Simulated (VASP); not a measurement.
# Al in VASP: further runs

Runs on Al. Level: PBE. Tasks: single point.

Program: VASP 6.6.1. These are calculated values, not measurements. Logs are shortened: lines on timing, memory, paths and dates and some standing lists are left out, and cuts for length are marked.

### Step 1. The structure

The cell holds a slab with vacuum, 1 atom: a = 2.857 Å, b = 4.041 Å, c = 9.000 Å, α = 90.00°, β = 90.00°, γ = 90.00°.

The slab is cut from a database's or a generator's crystal, which needn't be the stable form of the element.

### Step 2. Single point, PBE

The input, INCAR:

```
SYSTEM = Al
PREC     = Accurate       ! precision mode
ENCUT    = 520            ! plane-wave cutoff, eV
EDIFF    = 1E-6           ! SCF threshold, eV
ISMEAR   = -1             ! smearing method
SIGMA    = 0.08           ! smearing width, eV
LREAL    = .FALSE.        ! projectors in reciprocal space
LASPH    = .TRUE.         ! aspherical terms in the spheres
NELM     = 100            ! most SCF steps
ALGO     = Normal         ! electronic algorithm
ISIF     = 2              ! what is computed and relaxed
LWAVE    = .FALSE.        ! write WAVECAR
LCHARG   = .FALSE.        ! write CHGCAR
LDIPOL   = .TRUE.       
IDIPOL   = 3            
DIPOL    = 0.5 0.5 0.500
GGA      = PE             ! functional
NBANDS   = 8              ! bands
```

The input, KPOINTS:

```
regular mesh
0
G
  13 9 1
  0 0 0
```

The input, POSCAR:

```
Al
1.0
    2.8574853682      0.0000000000      0.0000000000
    0.0000000000      4.0410945620      0.0000000000
    0.0000000000      0.0000000000      9.0000000000
Al
1
Direct
    0.0000000000      0.0000000000      0.5000000000
```

Potentials or basis: VASP PAW PBE potentials, release 64 (Al).

On the command line:

```bash
> cat potpaw_PBE.64/Al/POTCAR > POTCAR
> mpirun -np 1 vasp_std > vasp.out
```

OUTCAR:

```text
SYSTEM = Al
   PREC = Accurate
   ENCUT = 520
   EDIFF = 1E-6
   ISMEAR = -1
   LREAL = .FALSE.
   LASPH = .TRUE.
   NELM = 100
   ISIF = 2
   GGA = PE

 ion  position               nearest neighbor table
   1  0.000  0.000  0.500-

  LATTYP: Found a simple orthorhombic cell.
 ALAT       =     2.8574853682
 B/A-ratio  =     1.4142135624
 C/A-ratio  =     3.1496224268

  Lattice vectors:

 A1 = (   2.8574853682,   0.0000000000,   0.0000000000)
 A2 = (   0.0000000000,   4.0410945620,   0.0000000000)
 A3 = (   0.0000000000,   0.0000000000,   9.0000000000)

Analysis of symmetry for initial positions (statically):
=====================================================================
 Subroutine PRICEL returns:
 Original cell was already a primitive cell.

 Routine SETGRP: Setting up the symmetry group for a
 simple orthorhombic supercell.

 Subroutine GETGRP returns: Found  8 space group operations
 (whereof  8 operations were pure point group operations)
 out of a pool of  8 trial point group operations.

The static configuration has the point symmetry D_2h.

Analysis of symmetry for dynamics (positions and initial velocities):
=====================================================================
 Subroutine PRICEL returns:
 Original cell was already a primitive cell.

 Routine SETGRP: Setting up the symmetry group for a
 simple orthorhombic supercell.

 Subroutine GETGRP returns: Found  8 space group operations
 (whereof  8 operations were pure point group operations)
 out of a pool of  8 trial point group operations.

The dynamic configuration has the point symmetry D_2h.

 Subroutine INISYM returns: Found  8 space group operations
 (whereof  8 operations are pure point group operations),
 and found     1 'primitive' translations

----------------------------------------------------------------------------------------

                                     Primitive cell

  volume of cell :     103.9263

  direct lattice vectors                    reciprocal lattice vectors
     2.857485368  0.000000000  0.000000000     0.349958047  0.000000000  0.000000000
     0.000000000  4.041094562  0.000000000     0.000000000  0.247457708  0.000000000
     0.000000000  0.000000000  9.000000000     0.000000000  0.000000000  0.111111111

  length of vectors
     2.857485368  4.041094562  9.000000000     0.349958047  0.247457708  0.111111111

  position of ions in fractional coordinates (direct lattice)
     0.000000000  0.000000000  0.500000000

  ion indices of the primitive-cell ions
   primitive index   ion index
                 1           1

----------------------------------------------------------------------------------------

 KPOINTS: regular mesh

Automatic generation of k-mesh.
 Grid dimensions read from file:
 generate k-points for:   13    9    1

 Generating k-lattice:

  Cartesian coordinates                     Fractional coordinates (reciprocal lattice)
     0.026919850  0.000000000  0.000000000     0.076923077  0.000000000  0.000000000
     0.000000000  0.027495301  0.000000000     0.000000000  0.111111111  0.000000000
     0.000000000  0.000000000  0.111111111     0.000000000  0.000000000  1.000000000

  Length of vectors
     0.026919850  0.027495301  0.111111111

  Shift w.r.t. Gamma in fractional coordinates (k-lattice)
     0.000000000  0.000000000  0.000000000

 Subroutine IBZKPT returns following result:
 ===========================================

 Found     35 irreducible k-points:

 Following reciprocal coordinates:
            Coordinates               Weight
  0.000000  0.000000  0.000000      1.000000
  0.076923  0.000000  0.000000      2.000000
  0.153846  0.000000  0.000000      2.000000
  0.230769  0.000000  0.000000      2.000000
  0.307692  0.000000  0.000000      2.000000
  0.384615  0.000000  0.000000      2.000000
[... 16 lines left out ...]
  0.076923  0.333333  0.000000      4.000000
  0.153846  0.333333  0.000000      4.000000
 [... further k-points ...]
   k-points           NKPTS =     35   k-points in BZ     NKDIM =     35   number of bands    NBANDS=      8
   number of dos      NEDOS =    301   number of ions     NIONS =      1
   total plane-waves  NPLWV =  50400
   dimension x,y,z NGX =    24 NGY =   30 NGZ =   70
   dimension x,y,z NGXF=    48 NGYF=   60 NGZF=  140
   ions per type =               1
   NGX,Y,Z   is equivalent  to a cutoff of  13.96, 12.34, 12.93 a.u.
   NGXF,Y,Z  is equivalent  to a cutoff of  27.93, 24.68, 25.86 a.u.
 SYSTEM =  Al
   PREC   = accura    normal or accurate (medium, high low for compatibility)
   ISTART =      0    job   : 0-new  1-cont  2-samecut
   ICHARG =      2    charge: 1-file 2-atom 10-const
   ISPIN  =      1    spin polarized calculation?
   LNONCOLLINEAR =      F non collinear calculations
   LSORBIT =      F    spin-orbit coupling
   LASPH  =      T    aspherical Exc in radial PAW
   ENCUT  =  520.0 eV  38.22 Ry    6.18 a.u.   5.31  7.51 16.73*2*pi/ulx,y,z
   NELM   =    100;   NELMIN=  2; NELMDL= -5     # of ELM steps
   EDIFF  = 0.1E-05   stopping-criterion for ELM
   LREAL  =      F    real-space projection
   EDIFFG = 0.1E-04   stopping-criterion for IOM
   NSW    =      0    number of steps for IOM
   IBRION =     -1    ionic relax: 0-MD 1-quasi-New 2-CG
   NFREE  =      0    steps in history (QN), initial steepest desc. (CG)
   ISIF   =      2    stress and relaxation
   ISYM   =      2    0-nonsym 1-usesym 2-fastsym
   POTIM  = 0.5000    time-step for ionic-motion
   TEBEG  =    0.0;   TEEND  =   0.0 temperature during run
   PSTRESS=    0.0 pullay stress
   NELECT =       3.0000    total number of electrons
   NUPDOWN=      -1.0000    fix difference up-down
   EMIN   =  10.00;   EMAX   =-10.00  energy-range for DOS
   EFERMI =   0.00;   METHOD = LEGACY
   ISMEAR =    -1;   SIGMA  =   0.08  broadening in eV -4-tet -1-fermi 0-gaus
   EFERMI_NEDOS =   21; number of points for ismear=-14 and -15
   IALGO  =     38    algorithm
   IMIX   =      4    mixing-type and parameters
     AMIX     =   0.40;   BMIX     =  1.00
     AMIX_MAG =   1.60;   BMIX_MAG =  1.00
  volume/ion in A,a.u.               =     103.93       701.33
  Fermi-wavevector in a.u.,A,eV,Ry     =   0.502196  0.949013  3.431403  0.252201
  Thomas-Fermi vector in A             =   1.511091
   LORBIT       =      0    0 simple, 1 ext, 2 COOP (PROOUT), +10 PAW based schemes
   GGA     = PE    functional components
   LHFCALC =     F    Hartree Fock is set to
   AEXX    =    0.0000 exact exchange contribution
   IVDW    =     0    specifies the selected vdW correction
   LEPSILON=     F    determine dielectric tensor
   LRPA    =     F    only Hartree local field effects (RPA)
 non-spin polarized calculation
  energy-cutoff  :      520.00
  volume of cell :      103.93
 maximum number of plane-waves:      2817
 NGX is ok and might be reduce to    24
   NGX = 11   NGY = 15   NGZ = 33

 number of electron       3.0000000 magnetization

 dipolmoment           0.000000      0.000000     -0.000000 electrons x Angstroem

 Free energy of the ion-electron system (eV)
  ---------------------------------------------------
  ext. energy  EPLUGINS =         0.00000000
  ---------------------------------------------------
  free energy    TOTEN  =        -2.02767108 eV

  energy without entropy =       -2.00825927  energy(sigma->0) =       -2.01796518

 E-fermi :  -1.7443     XC(G=0):  -3.7950

 val. band max:       -1.8057298719   @ k =   0.0769   0.2222   0.0000
 cond. band min:      -1.7354383191   @ k =   0.1538   0.1111   0.0000
 fundamental gap:      0.0702915528
 Fermi energy:        -1.7442973329

 k-point     1 :       0.0000    0.0000    0.0000
  band No.  band energies     occupation
      1      -7.7766      2.00000
      2      -2.2248      1.99508
      3       0.7966      0.00000
      4       1.0080      0.00000
      5       3.3988      0.00000
      6       4.3436      0.00000
      7       5.0074      0.00000
      8       7.0911      0.00000

 k-point     2 :       0.0769    0.0000    0.0000
  band No.  band energies     occupation
      1      -7.6701      2.00000
      2      -2.1228      1.98252
      3       0.8918      0.00000
      4       1.1144      0.00000
      5       3.4606      0.00000
      6       4.4466      0.00000
      7       5.0699      0.00000
      8       6.9449      0.00000

 k-point     3 :       0.1538    0.0000    0.0000
  band No.  band energies     occupation
      1      -7.3510      2.00000
      2      -1.8177      1.42898
      3       1.1761      0.00000
      4       1.4289      0.00000
      5       3.4405      0.00000
      6       4.7535      0.00000
      7       4.8328      0.00000
      8       5.7735      0.00000

 k-point     4 :       0.2308    0.0000    0.0000
  band No.  band energies     occupation
      1      -6.8214      2.00000
      2      -1.3121      0.00897
      3       1.6453      0.00000
      4       1.8227      0.00000
      5       2.3986      0.00000
      6       4.7276      0.00000
      7       5.2517      0.00000
      8       6.1260      0.00000

 k-point     5 :       0.3077    0.0000    0.0000
  band No.  band energies     occupation
      1      -6.0848      2.00000
      2      -0.6139      0.00000
      3       0.4662      0.00000
      4       2.2870      0.00000
      5       2.7917      0.00000
      6       5.3387      0.00000
      7       5.7569      0.00000
      8       6.7031      0.00000

 k-point     6 :       0.3846    0.0000    0.0000
  band No.  band energies     occupation
      1      -5.1464      2.00000
      2      -1.1711      0.00155
      3       0.2508      0.00000
      4       3.0605      0.00000
      5       3.7474      0.00000
      6       4.6395      0.00000
      7       6.1802      0.00000
      8       7.0708      0.00000

 k-point     7 :       0.4615    0.0000    0.0000
  band No.  band energies     occupation
      1      -4.0205      2.00000
      2      -2.6590      1.99998
      3       1.1347      0.00000
      4       3.3787      0.00000
      5       3.7834      0.00000
      6       4.9215      0.00000
      7       6.2419      0.00000
      8       6.4973      0.00000
[... 133 lines left out ...]
 k-point    20 :       0.3846    0.2222    0.0000
  band No.  band energies     occupation
      1      -4.8555      2.00000
      2      -0.9223      0.00007
      3       0.5507      0.00000
      4       1.1945      0.00000
      5       4.1841      0.00000
      6       4.9405      0.00000
      7       5.5420      0.00000
      8       6.4274      0.00000

 k-point    21 :       0.4615    0.2222    0.0000
  band No.  band energies     occupation
      1      -3.7272      2.00000
      2      -2.3929      1.99940
      3       1.4176      0.00000
      4       2.0259      0.00000
      5       3.7110      0.00000
      6       4.2261      0.00000
      7       5.4474      0.00000
      8       6.8232      0.00000

 k-point    22 :       0.0000    0.3333    0.0000
  band No.  band energies     occupation
      1      -7.1842      2.00000
      2      -2.3726      1.99922
      3      -1.5746      0.21419
      4       2.0338      0.00000
      5       2.8123      0.00000
      6       4.9856      0.00000
      7       5.7520      0.00000
      8       6.0776      0.00000

 k-point    23 :       0.0769    0.3333    0.0000
  band No.  band energies     occupation
      1      -7.0778      2.00000
      2      -2.2717      1.99726
      3      -1.4739      0.06589
      4       2.1397      0.00000
      5       2.9181      0.00000
      6       5.0651      0.00000
      7       5.8566      0.00000
      8       6.0788      0.00000

 k-point    24 :       0.1538    0.3333    0.0000
  band No.  band energies     occupation
      1      -6.7594      2.00000
      2      -1.9698      1.88740
      3      -1.1727      0.00158
      4       2.4508      0.00000
      5       3.2351      0.00000
      6       4.6880      0.00000
      7       5.6074      0.00000
      8       6.1683      0.00000

 [... further k-points ...]

------------------------ aborting loop because EDIFF is reached ----------------------------------------

 vacuum level on the upper side and lower side of the slab       (xc-potential included)        -0.811        -0.811

  FORCE on cell =-STRESS in cart. coord.  units (eV):
  Direction    XX          YY          ZZ          XY          YZ          ZX
  --------------------------------------------------------------------------------------
  -------------------------------------------------------------------------------------
  Total       -1.4485267     -1.4939770      0.0426529     -0.0000000      0.0000000      0.0000000
  in kB      -22.3311741    -23.0318574      0.6575567     -0.0000000      0.0000000      0.0000000
  external PRESSURE =     -14.9018249 kB  Pullay stress =       0.0000000 kB

 VOLUME and BASIS-vectors are now :
 -----------------------------------------------------------------------------
  energy-cutoff  :      520.00
  volume of cell :      103.93
      direct lattice vectors                 reciprocal lattice vectors
     2.857485368  0.000000000  0.000000000     0.349958047  0.000000000  0.000000000
     0.000000000  4.041094562  0.000000000     0.000000000  0.247457708  0.000000000
     0.000000000  0.000000000  9.000000000     0.000000000  0.000000000  0.111111111

 POSITION                                       TOTAL-FORCE (eV/Angst)
 -----------------------------------------------------------------------------------
      0.00000      0.00000      4.50000         0.000000      0.000000      0.000000
 -----------------------------------------------------------------------------------
    total drift:                                0.000000      0.000000     -0.000000

  FREE ENERGIE OF THE ION-ELECTRON SYSTEM (eV)
  ---------------------------------------------------
  free  energy   TOTEN  =        -2.0276710806 eV

  energy  without entropy=       -2.0082592720  energy(sigma->0) =       -2.01796518

 vacuum level on the upper side and lower side of the slab         1.329         1.329
```

Wall time 41 s (1 thread of AMD EPYC, shared host); peak memory 0.18 GiB.

What came out:

* Free energy: -2.0277 eV
* Band gap on the k mesh: none (metal or under the smearing width)

### Step 3. Single point, PBE

The input, INCAR:

```
  PREC = Accurate
  ENCUT = 520
  EDIFF = 1E-7
  ISMEAR = -1
  SIGMA = 0.08
  LREAL = False
  LASPH = True
  NELM = 60
  ALGO = Normal
  ISIF = 2
  LWAVE = False
  LCHARG = False
  LDIPOL = True
  IDIPOL = 3
  DIPOL = 0.5 0.5 0.500
  GGA = PE
  NBANDS = 8
```

The input, KPOINTS:

```
regular mesh
0
Gamma
  13 9 1
```

POSCAR is that of step 2.

Potentials or basis: VASP PAW PBE potentials, release 64 (Al).

On the command line:

```bash
> cat potpaw_PBE.64/Al/POTCAR > POTCAR
> mpirun -np 1 vasp_std > vasp.out
```

OUTCAR:

```text
PREC = Accurate
   ENCUT = 520
   EDIFF = 1E-7
   ISMEAR = -1
   LREAL = False
   LASPH = True
   NELM = 60
   ISIF = 2
   GGA = PE

 ion  position               nearest neighbor table
   1  0.000  0.000  0.500-

  LATTYP: Found a simple orthorhombic cell.
 ALAT       =     2.8574853682
 B/A-ratio  =     1.4142135624
 C/A-ratio  =     3.1496224268

  Lattice vectors:

 A1 = (   2.8574853682,   0.0000000000,   0.0000000000)
 A2 = (   0.0000000000,   4.0410945620,   0.0000000000)
 A3 = (   0.0000000000,   0.0000000000,   9.0000000000)

Analysis of symmetry for initial positions (statically):
=====================================================================
 Subroutine PRICEL returns:
 Original cell was already a primitive cell.

 Routine SETGRP: Setting up the symmetry group for a
 simple orthorhombic supercell.

 Subroutine GETGRP returns: Found  8 space group operations
 (whereof  8 operations were pure point group operations)
 out of a pool of  8 trial point group operations.

The static configuration has the point symmetry D_2h.

Analysis of symmetry for dynamics (positions and initial velocities):
[... 168 lines left out ...]
  band No.  band energies     occupation
      1      -7.7765      2.00000
      2      -2.2247      1.99508
      3       0.7967      0.00000
      4       1.0118      0.00000
      5       3.3990      0.00000
      6       4.3440      0.00000
      7       5.0129      0.00000
      8       7.0912      0.00000
[... 243 lines left out ...]
 k-point    24 :       0.1538    0.3333    0.0000
  band No.  band energies     occupation
      1      -6.7592      2.00000
      2      -1.9697      1.88741
      3      -1.1726      0.00158
      4       2.4546      0.00000
      5       3.2350      0.00000
      6       4.6891      0.00000
      7       5.6108      0.00000
      8       6.1688      0.00000

 [... further k-points ...]

------------------------ aborting loop because EDIFF is reached ----------------------------------------

 vacuum level on the upper side and lower side of the slab       (xc-potential included)        -0.764        -0.764

  FORCE on cell =-STRESS in cart. coord.  units (eV):
  Direction    XX          YY          ZZ          XY          YZ          ZX
  --------------------------------------------------------------------------------------
  -------------------------------------------------------------------------------------
  Total       -1.4485506     -1.4943632      0.0424506      0.0000000      0.0000000      0.0000000
  in kB      -22.3315416    -23.0378112      0.6544386      0.0000000      0.0000000      0.0000000
  external PRESSURE =     -14.9049714 kB  Pullay stress =       0.0000000 kB

 VOLUME and BASIS-vectors are now :
 -----------------------------------------------------------------------------
  energy-cutoff  :      520.00
  volume of cell :      103.93
      direct lattice vectors                 reciprocal lattice vectors
     2.857485368  0.000000000  0.000000000     0.349958047  0.000000000  0.000000000
     0.000000000  4.041094562  0.000000000     0.000000000  0.247457708  0.000000000
     0.000000000  0.000000000  9.000000000     0.000000000  0.000000000  0.111111111

 POSITION                                       TOTAL-FORCE (eV/Angst)
 -----------------------------------------------------------------------------------
      0.00000      0.00000      4.50000         0.000000      0.000000      0.000000
 -----------------------------------------------------------------------------------
    total drift:                                0.000000      0.000000     -0.000000

  FREE ENERGIE OF THE ION-ELECTRON SYSTEM (eV)
  ---------------------------------------------------
  free  energy   TOTEN  =        -2.0276717383 eV

  energy  without entropy=       -2.0082594504  energy(sigma->0) =       -2.01796559

 vacuum level on the upper side and lower side of the slab         1.334         1.334
```

stdout:

```text
POSCAR found type information on POSCAR Al
 POSCAR found :  1 types and       1 ions
 scaLAPACK will be used
 LDA part: xc-table for (Slater+PW92), standard interpolation
 POSCAR, INCAR and KPOINTS ok, starting setup
 FFT: planning ... GRIDC
 FFT: planning ... GRID_SOFT
 FFT: planning ... GRID
 WAVECAR not read
 entering main loop
```

It took 44 s on 1 thread of AMD EPYC, shared host; peak memory 0.18 GiB.

What came out:

* Free energy: -2.0277 eV
* Band gap on the k mesh: none (metal or under the smearing width)

(Part 1 of 2 ends here.)
